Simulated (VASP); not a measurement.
Calculation: PBE GGA, VASP's PBE PAW potentials (set 64) (plane waves; VASP 6.6.1).

VASP ran on this input.

File POSCAR:
```
GaIn7As8
1.0
  0.0000000000   6.1339309008   6.1339309008
  6.1339309008   0.0000000000   6.1339309008
  6.1339309008   6.1339309008   0.0000000000
Ga As In
1 8 7
direct
  1.0000000000   1.0000000000   1.0000000000
  0.1201144724   0.1201144724   0.1201144724
  0.1201144724   0.1201144724   0.6396565826
  0.1201144724   0.6396565826   0.1201144724
  0.1251006122   0.6249664626   0.6249664626
  0.6396565826   0.1201144724   0.1201144724
  0.6249664626   0.1251006122   0.6249664626
  0.6249664626   0.6249664626   0.1251006122
  0.6249664626   0.6249664626   0.6249664626
  0.0002897448   0.0002897448   0.4997102552
  0.0002897448   0.4997102552   0.0002897448
  0.0002897448   0.4997102552   0.4997102552
  0.4997102552   0.0002897448   0.0002897448
  0.4997102552   0.0002897448   0.4997102552
  0.4997102552   0.4997102552   0.0002897448
  0.5000000000   0.5000000000   0.5000000000
```

INCAR:
```
# general
SYSTEM   =  GaIn7As8
PREC     =  Accurate
ENCUT    =  400
LREAL    =  Auto
LASPH    =  T

# electronic loop
EDIFF    =  1E-6
NELM     =  100
ALGO     =  Normal
LMAXMIX  =  4

# smearing
ISMEAR   =  0
SIGMA    =  0.05

# functional
GGA      =  PE

# output
LWAVE    =  T
LCHARG   =  F
```

### KPOINTS
```
Automatic mesh
0
Gamma
4 4 4
0 0 0
```

POTCAR, in this order: Ga_d As In_d (PBE.64 set). Program: vasp_std.

Output

File OUTCAR:
```
 ion  position               nearest neighbor table
   1  0.000  0.000  0.000-   2 2.55   3 2.55   4 2.55   6 2.55
   2  0.120  0.120  0.120-   1 2.55  10 2.69  11 2.69  13 2.69
   3  0.120  0.120  0.640-   1 2.55  10 2.69  12 2.69  14 2.69
   4  0.120  0.640  0.120-   1 2.55  11 2.69  12 2.69  15 2.69
   5  0.125  0.625  0.625-  16 2.66  11 2.66  12 2.66  10 2.66
   6  0.640  0.120  0.120-   1 2.55  13 2.69  14 2.69  15 2.69
   7  0.625  0.125  0.625-  16 2.66  13 2.66  14 2.66  10 2.66
   8  0.625  0.625  0.125-  16 2.66  13 2.66  15 2.66  11 2.66
   9  0.625  0.625  0.625-  16 2.66  14 2.66  15 2.66  12 2.66
  10  0.000  0.000  0.500-   5 2.66   7 2.66   3 2.69   2 2.69
  11  0.000  0.500  0.000-   5 2.66   8 2.66   4 2.69   2 2.69
  12  0.000  0.500  0.500-   5 2.66   9 2.66   4 2.69   3 2.69
  13  0.500  0.000  0.000-   7 2.66   8 2.66   6 2.69   2 2.69
  14  0.500  0.000  0.500-   7 2.66   9 2.66   6 2.69   3 2.69
  15  0.500  0.500  0.000-   8 2.66   9 2.66   4 2.69   6 2.69
  16  0.500  0.500  0.500-   5 2.66   7 2.66   8 2.66   9 2.66
  LATTYP: Found a face centered cubic cell.
 ALAT       =    12.2678618016
 Subroutine PRICEL returns:
 Original cell was already a primitive cell.
 Subroutine GETGRP returns: Found 24 space group operations
The static configuration has the point symmetry T_d .
The dynamic configuration has the point symmetry T_d .
 Subroutine INISYM returns: Found 24 space group operations
...
```

OSZICAR:
```
       N       E                     dE             d eps       ncg     rms          rms(c)
DAV:   1     0.139197393242E+04    0.13920E+04   -0.53899E+04  1424   0.160E+03
DAV:   2     0.172896835085E+03   -0.12191E+04   -0.11850E+04  1424   0.456E+02
DAV:   3    -0.467373495848E+02   -0.21963E+03   -0.20937E+03  1606   0.204E+02
DAV:   4    -0.632652144839E+02   -0.16528E+02   -0.16280E+02  1632   0.550E+01
DAV:   5    -0.640491644567E+02   -0.78395E+00   -0.78132E+00  1772   0.116E+01    0.131E+01
DAV:   6    -0.622446224730E+02    0.18045E+01   -0.37533E+00  1834   0.136E+01    0.631E+00
DAV:   7    -0.621239386195E+02    0.12068E+00   -0.18678E+00  2002   0.450E+00    0.186E+00
DAV:   8    -0.621311193708E+02   -0.71808E-02   -0.29439E-01  1778   0.363E+00    0.933E-01
DAV:   9    -0.621279931675E+02    0.31262E-02   -0.32344E-02  1778   0.152E+00    0.602E-01
DAV:  10    -0.621310845828E+02   -0.30914E-02   -0.77185E-03  1986   0.391E-01    0.140E-01
DAV:  11    -0.621314613776E+02   -0.37679E-03   -0.79915E-04  2138   0.132E-01    0.119E-01
DAV:  12    -0.621314932531E+02   -0.31875E-04   -0.76504E-05  1818   0.344E-02    0.179E-02
DAV:  13    -0.621314934005E+02   -0.14742E-06   -0.20837E-05  1682   0.217E-02    0.273E-02
DAV:  14    -0.621314956598E+02   -0.22592E-05   -0.69428E-06  1146   0.109E-02    0.348E-03
DAV:  15    -0.621314961942E+02   -0.53437E-06   -0.52087E-07   896   0.511E-03
   1 F= -.62131496E+02 E0= -.62130894E+02  d E =-.120519E-02
```

**OUTCAR**
```
------------------------ aborting loop because EDIFF is reached ----------------------------------------
  FORCE on cell =-STRESS in cart. coord.  units (eV):
  Direction    XX          YY          ZZ          XY          YZ          ZX
  --------------------------------------------------------------------------------------
  Total        0.0574375      0.0574375      0.0574375      0.0000000     -0.0000000      0.0000000
  in kB        0.1993697      0.1993697      0.1993697      0.0000000     -0.0000000      0.0000000
  external PRESSURE =       0.1993697 kB  Pullay stress =       0.0000000 kB
  volume of cell :      461.58
      direct lattice vectors                 reciprocal lattice vectors
     0.000000000  6.133930901  6.133930901    -0.081513797  0.081513797  0.081513797
     6.133930901  0.000000000  6.133930901     0.081513797 -0.081513797  0.081513797
     6.133930901  6.133930901  0.000000000     0.081513797  0.081513797 -0.081513797
 POSITION                                       TOTAL-FORCE (eV/Angst)
 -----------------------------------------------------------------------------------
      0.00000      0.00000      0.00000        -0.000000      0.000000      0.000000
      1.47355      1.47355      1.47355         0.005888      0.005888      0.005888
      4.66038      4.66038      1.47355        -0.005888     -0.005888      0.005888
      4.66038      1.47355      4.66038        -0.005888      0.005888     -0.005888
      7.66700      4.60086      4.60086         0.001924     -0.001924     -0.001924
      1.47355      4.66038      4.66038         0.005888     -0.005888     -0.005888
      4.60086      7.66700      4.60086        -0.001924      0.001924     -0.001924
      4.60086      4.60086      7.66700        -0.001924     -0.001924      0.001924
      7.66700      7.66700      7.66700         0.001924      0.001924      0.001924
      3.06697      3.06697      0.00355         0.000000      0.000000      0.009590
      3.06697      0.00355      3.06697         0.000000      0.009590      0.000000
      6.13038      3.06697      3.06697        -0.009590      0.000000      0.000000
      0.00355      3.06697      3.06697         0.009590      0.000000      0.000000
      3.06697      6.13038      3.06697         0.000000     -0.009590      0.000000
      3.06697      3.06697      6.13038         0.000000      0.000000     -0.009590
      6.13393      6.13393      6.13393        -0.000000     -0.000000      0.000000
 -----------------------------------------------------------------------------------
    total drift:                                0.000003      0.000003      0.000003
  FREE ENERGIE OF THE ION-ELECTRON SYSTEM (eV)
  ---------------------------------------------------
  free  energy   TOTEN  =       -62.1314961942 eV

  energy  without entropy=      -62.1302910069  energy(sigma->0) =      -62.13089360
```
(Selected blocks of OUTCAR.)

### OUTCAR
```
 val. band max:        3.8130888794   @ k =   0.0000   0.0000   0.0000

 cond. band min:       4.4831652890   @ k =   0.0000   0.0000   0.0000


 Fermi energy:         3.8283171955

 k-point     1 :       0.0000    0.0000    0.0000
  band No.  band energies     occupation
      1     -10.9554      2.00000
      2     -10.9554      2.00000
      3     -10.9554      2.00000
      4     -10.8976      2.00000
      5     -10.8976      2.00000
      6     -10.5970      2.00000
      7     -10.5970      2.00000
      8     -10.5970      2.00000
      9     -10.5606      2.00000
     10     -10.5147      2.00000
     11     -10.5147      2.00000
     12     -10.5147      2.00000
     13     -10.4505      2.00000
     14     -10.4505      2.00000
     15     -10.4505      2.00000
     16     -10.4362      2.00000
     17     -10.4362      2.00000
     18     -10.4362      2.00000
     19     -10.4265      2.00000
     20     -10.4265      2.00000
     21     -10.3996      2.00000
     22     -10.3996      2.00000
     23     -10.3996      2.00000
     24     -10.3949      2.00000
     25     -10.3936      2.00000
     26     -10.3936      2.00000
     27     -10.3936      2.00000
     28     -10.3732      2.00000
     29     -10.3732      2.00000
     30     -10.3570      2.00000
     31     -10.3570      2.00000
     32     -10.3570      2.00000
     33     -10.3569      2.00000
     34     -10.3569      2.00000
     35     -10.3458      2.00000
     36     -10.3458      2.00000
     37     -10.3458      2.00000
     38     -10.3326      2.00000
     39     -10.3230      2.00000
     40     -10.3230      2.00000
     41      -7.7388      2.00000
     42      -6.4577      2.00000
     43      -6.4217      2.00000
     44      -6.4217      2.00000
     45      -6.4217      2.00000
     46      -5.9297      2.00000
     47      -5.9297      2.00000
     48      -5.9297      2.00000
     49      -2.2640      2.00000
     50      -1.7480      2.00000
     51      -1.7480      2.00000
...
```

The cell is an ordered model of the zinc-blende (In,Ga)As alloy. The printed band edges don't bound a true gap: the level called the valence band maximum is only partly filled at Γ, so PBE makes this cell a metal with zero gap.

Unless said otherwise, spin-orbit coupling is left out, though it shifts the bands of the heavy elements here.
